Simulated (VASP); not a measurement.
VAl (relaxed from the wurtzite structure, space group P6_3/mmc): computed properties

Calculation: PBEsol GGA, VASP's PBE PAW potentials (set 64) (plane waves; VASP).

| Item | Result |
|---|---|
| space group | P6_3/mmc (194) |
| cell | a = b = 4.3301 Å, c = 4.8812 Å, α = β = 90.00°, γ = 120.00° |
| volume per atom | 19.81 Å³/atom |
| band gap (over mesh and band path) | none (metal, semimetal or under 0.01 eV) |
| density | 3.27 g/cm³ |

```cif
data_Al2V2
_chemical_formula_sum 'V2 Al2'
_space_group_name_H-M_alt 'P63/mmc'
_space_group_IT_number 194
_space_group_name_Hall '-P 6c 2c'
_cell_length_a 4.33005
_cell_length_b 4.33005
_cell_length_c 4.88124
_cell_angle_alpha 90.000
_cell_angle_beta 90.000
_cell_angle_gamma 120.000
loop_
_atom_site_label
_atom_site_type_symbol
_atom_site_symmetry_multiplicity
_atom_site_Wyckoff_symbol
_atom_site_fract_x
_atom_site_fract_y
_atom_site_fract_z
_atom_site_occupancy
V1 V 2 d 0.66667 0.33333 0.25000 1
Al1 Al 2 c 0.33333 0.66667 0.25000 1
```

The structure was generated: VAl was put into the wurtzite type (P6_3mc), which need not be its known phase. It was relaxed first, which changed the volume by -37 %. The relaxed cell has space group P6_3/mmc. Symmetry was kept, so distortions that lower it aren't found.
